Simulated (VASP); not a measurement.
Input:

```
PtTe2
1.0
    4.04697     0.00000     0.00000
   -2.02348     3.50478     0.00000
    0.00000     0.00000     5.47844
Te Pt
2 1
Direct
  0.67146   0.31905   0.75689
  0.33348   0.67331   0.24908
  0.99506   0.00764   0.99403
```

Calculation: PBE GGA, VASP's PBE PAW potentials (set 64) (plane waves; VASP). Settings: 300 eV cut-off, 6×6×4 Γ-centred mesh, Fermi-Dirac smearing of 0.050 eV, potentials Te Pt.

At this cut-off the stress carries a Pulay error, which pulls relaxed volumes low.

**Question.** Give the stress tensor in GPa (positive for a compressed cell).

**Answer.** 
```
 3.77  -0.86   1.50
-0.86   2.23  -1.44
 1.50  -1.44   1.89
```
The pressure is its mean diagonal, 2.63 GPa.

The structure comes from a computed database's Te2Pt entry; how it stands against other phases isn't given here. The cell was not relaxed at this level, atoms are displaced from their ideal sites.
